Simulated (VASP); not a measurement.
Consider the following.

Mg2Si is modelled in the cubic space group Fm-3m (No. 225), Pearson symbol cF12. Conventional cell: a = 6.4000 Å, b = 6.4000 Å, c = 6.4000 Å, α = 90.00°, β = 90.00°, γ = 90.00°. Mg on 8c has 4 Si at 2.771 Å (tetrahedral). Si on 4a is coordinated by 8 Mg at 2.771 Å (cubic). (Neighbours: up to the widest gap in distance over summed covalent radii, below 1.35, at either atom; cation-cation and far metal-metal contacts left out.)
(The calculation used a cell of 3 atoms; values per cell refer to that cell.)

All values below come from revPBE GGA, VASP's PBE PAW potentials (set 64) (plane waves; VASP). Settings: 520 eV cut-off, 6×6×6 Γ-centred mesh, Gaussian smearing of 0.050 eV, potentials Mg Si.

Question: Give the energy at these volumes per atom, relative to the lowest: 20.58, 21.23, 21.89, 22.55, 23.20 Å³.

Answer: 13.4, 2.9, 0.0, 3.5, 12.6 meV/atom. A third-order Birch-Murnaghan fit gives B0 = 52.9 GPa and B0′ = 4.1.

The compound is Mg2Si in the antifluorite structure. It was relaxed first.
